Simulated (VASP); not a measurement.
Level of theory: PBE GGA, VASP's PBE PAW potentials (set 64) (plane waves; VASP).

The input files of a VASP run:

### KPOINTS
```
Automatic mesh
0
Gamma
12 12 1
0 0 0
```

**INCAR**
```
# general
SYSTEM  = Fe(110) slab
PREC    = Normal
ENCUT   = 400   # plane-wave cut-off (eV)
LREAL   = F
LASPH   = T

# electronic loop
EDIFF   = 1E-6   # SCF stop (eV)
NELM    = 100
NELMIN  = 4
ALGO    = Normal   # blocked Davidson
LMAXMIX = 4   # l cut-off of mixed one-centre charges

# smearing
ISMEAR  = 1   # Methfessel-Paxton
SIGMA   = 0.1

# functional
GGA     = PE   # PBE

# spin
ISPIN   = 2   # spin-polarised
MAGMOM  = 7*2.5

# output
LWAVE   = F
LCHARG  = F
LORBIT  = 11   # lm-projected
LVHAR   = T

# other
LDIPOL  = T
IDIPOL  = 3
DIPOL   = 0.5 0.5 0.5
```

### POSCAR
```
Fe(110) slab
1.0
  2.4540831599   0.0000000000   0.0000000000
 -0.8180280491   2.3137315222   0.0000000000
  0.0000000000   0.0000000000  28.8366938060
Fe
7
Direct
  0.5000000000   0.5000000000   0.2916317920
  1.0000000000   1.0000000000   0.3608433494
  0.5000000000   0.5000000000   0.4307045139
  0.0000000000   0.0000000000   0.5000000000
  0.5000000000   0.5000000000   0.5692954861
  1.0000000000   0.0000000000   0.6391566506
  0.5000000000   0.5000000000   0.7083682080
```

POTCAR, in this order: Fe (PBE.64 set). Program: vasp_std. Read from the step before: WAVECAR.

Question: Predict the energy per atom (σ→0), cell moment, band gap (on the k-mesh).

Answer: 
```
Quantity                                                     Value
------------------------  ----------------------------------------
energy per atom (σ→0)                               -7.995 eV/atom
cell moment                                               16.33 μB
band gap (on the k-mesh)  none (metal, semimetal or under 0.01 eV)
```

OSZICAR:
```
...
DAV:   5    -0.559661152848E+02    0.37043E-03   -0.25257E-03  8222   0.779E-01    0.814E-02
DAV:   6    -0.559661552585E+02   -0.39974E-04   -0.45083E-04 10956   0.228E-01    0.527E-02
DAV:   7    -0.559661829907E+02   -0.27732E-04   -0.15698E-04  8512   0.213E-01    0.704E-02
DAV:   8    -0.559661596715E+02    0.23319E-04   -0.77092E-05  8584   0.176E-01    0.130E-02
DAV:   9    -0.559661608091E+02   -0.11376E-05   -0.87174E-06  9268   0.407E-02    0.132E-02
DAV:  10    -0.559661590493E+02    0.17598E-05   -0.26080E-06  5212   0.261E-02    0.761E-03
DAV:  11    -0.559661598143E+02   -0.76505E-06   -0.10930E-06  4532   0.136E-02
   1 F= -.55966160E+02 E0= -.55965416E+02  d E =-.223065E-02  mag=    16.3301
```

The cell is a thin slab with vacuum, built from Fe (bcc): (110) face.
